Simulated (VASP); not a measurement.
Crystal: Ca2TiN2.

```xyz
5
Lattice="3.4180 0.0000 0.0000 0.0000 3.4180 0.0000 0.0000 0.0000 7.2042" Properties=species:S:1:pos:R:3 pbc="T T T"
Ca    0.0000    0.0000    1.9997
Ca    0.0000    0.0000    5.2045
Ti    1.7090    1.7090    0.0000
N     0.0000    0.0000    0.0000
N     1.7090    1.7090    3.6021
```

The cell was built by a generator and needn't be a form met in nature.

| Quantity | Value |
| --- | --- |
| Program | VASP 6.6.1 |
| Task | relaxation of cell and atoms |
| Functional | PBE |
| Potentials or basis | VASP PAW PBE potentials, release 64 (Ca_sv, Ti_sv, N) |
| Cutoff | 520 eV |
| k mesh | 4 × 4 × 2 |
| Occupations | gaussian, width 0.15 eV |
| Spin | no spin polarisation |

At the start: pressure 0.6 GPa; volume 16.83 Å³/atom.

Task: Where does the relaxation end?

Result: Over 14 steps the energy falls by 843.1 meV/atom and the volume is 14.83 Å³/atom (-11.9 %); space group P4/mmm (No. 123, to 0.05 Å).

The path:
| step | energy change (eV) | largest force (eV/Å) | pressure (GPa) | volume (Å³) |
| --- | --- | --- | --- | --- |
| 1 | 0.0000 | 6.6347 | 0.62 | 84.17 |
| 2 | -3.4418 | 1.1886 | -11.49 | 83.82 |
| 3 | -3.7429 | 0.9121 | -10.96 | 83.42 |
| 4 | -4.0144 | 0.3400 | -6.73 | 82.32 |
| 5 | -4.0128 | 0.3174 | -7.26 | 82.42 |
| 6 | -4.0675 | 0.8280 | 6.46 | 72.79 |
| 7 | -4.1578 | 0.2081 | -0.31 | 76.80 |
| 8 | -4.1907 | 0.3793 | -0.80 | 76.21 |
| 9 | -4.1945 | 0.4716 | -0.79 | 75.89 |
| 10 | -4.2141 | 0.1935 | 0.17 | 74.55 |
| 11 | -4.2146 | 0.0656 | 0.87 | 73.85 |
| 12 | -4.2154 | 0.1040 | 0.69 | 74.11 |
| 13 | -4.2154 | 0.1174 | 0.47 | 74.21 |
| 14 | -4.2155 | 0.0742 | 0.22 | 74.17 |

Final structure:
```
Ca Ti N
1.0
     2.99223    0.00000    0.00000
     0.00000    2.99223    0.00000
     0.00000    0.00000    8.28375
Ca Ti N
2 1 2
Direct
  0.00000 0.00000 0.34340
  0.00000 0.00000 0.65660
  0.50000 0.50000 0.00000
  0.00000 0.00000 0.00000
  0.50000 0.50000 0.50000
```

Caveat: the k mesh is coarse (spacing up to 0.46 Å⁻¹), so the values aren't converged; the relaxation stopped at a loose force limit of 0.08 eV/Å, so its end isn't a converged minimum.

Run time: the PBE cell relaxation behind this (5 atoms in its input) took 4.2 min of wall time on one MPI rank of Intel Xeon Platinum 8488C (Sapphire Rapids). Command: `mpirun -np 1 vasp_std > vasp.out`. The host was shared, so the time is rough.
